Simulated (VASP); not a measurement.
# From VASP inputs to the unnamed code: LaAs (strained zincblende)

INCAR

```
NSW = 0
GGA = PE
NELM = 120
IBRION = -1
LWAVE = .FALSE.
EDIFF = 1E-7
PREC = Accurate
ISMEAR = -1
ENCUT = 520
NBANDS = 15
LREAL = .FALSE.
ISIF = 2
LCHARG = .FALSE.
SIGMA = 0.02
LASPH = .TRUE.
```

KPOINTS

```
KPOINTS created by Atomic Simulation Environment
0
Gamma
6 6 6
0 0 0
```

KPOINTS_OPT

```
special points
7
Reciprocal
0.0000000000 0.0000000000 0.0000000000 1
-0.5000000000 -0.5000000000 0.0000000000 1
-0.3750000000 -0.3750000000 0.2500000000 1
-0.3750000000 0.0000000000 0.3750000000 1
0.0000000000 0.0000000000 0.5000000000 1
-0.5000000000 -0.2500000000 0.2500000000 1
0.2500000000 -0.5000000000 -0.2500000000 1
```

POSCAR

```
La As
 1.0000000000000000
     0.0113337719000000    3.4114653322000001    3.4114653322000001
     3.4114653322000001    0.0113337719000000    3.4114653322000001
     3.4114653322000001    3.4114653322000001    0.0113337719000000
 La  As
   1   1
Cartesian
  0.0023500240882808  0.0023500240882808  0.0023500240882808
  1.7062160849867196  1.7062160849867196  1.7062160849867196
```

VASP ran with the recommended PBE PAW datasets (16 valence electrons in the cell).

Problem. Translate these files to an unnamed-code input.

Solution. 

```yaml
crystal:
  lattice:
    - [0.0113337719, 3.4114653322, 3.4114653322]
    - [3.4114653322, 0.0113337719, 3.4114653322]
    - [3.4114653322, 3.4114653322, 0.0113337719]
  atoms:
    - { symbol: La, position: [0.0003438591, 0.0003438591, 0.0003438591] }
    - { symbol: As, position: [0.2496561409, 0.2496561409, 0.2496561409] }
kpoints:
  mp_grid: { grid: [6, 6, 6] }
  band_path:
    path:
      - [0.0, 0.0, 0.0]
      - [-0.5, -0.5, 0.0]
      - [-0.375, -0.375, 0.25]
      - [-0.375, 0.0, 0.375]
      - [0.0, 0.0, 0.5]
      - [-0.5, -0.25, 0.25]
      - [0.25, -0.5, -0.25]
    npoints: 1
hamiltonian:
  xc: pbe
scf:
  occupations: { method: fermi_dirac, width: 0.02 }
  n_extra_bands: 4
output:
  forces: true
  stress: true
  eigenvalues: true
```

Other inputs would serve too.

```json
{"": "gap between bands v and c", "VASP": "1.44 eV", "unnamed code": "1.45 eV"}
{"": "least direct gap", "VASP": "1.44 eV", "unnamed code": "1.45 eV"}
{"": "pressure", "VASP": "-0.1 GPa", "unnamed code": "-0.1 GPa"}
```

Datasets and cutoffs are each program's own. VASP's cell holds 16 valence electrons and the unnamed code's 26. The unnamed code's stress includes a Pulay correction; VASP's doesn't.

Cost: the PBE single point behind this (2 atoms in its input) took 43 s of wall time on one MPI rank of Intel Xeon Platinum 8488C. Launch command: `mpirun -np 1 vasp_std`. The host was shared with other jobs.
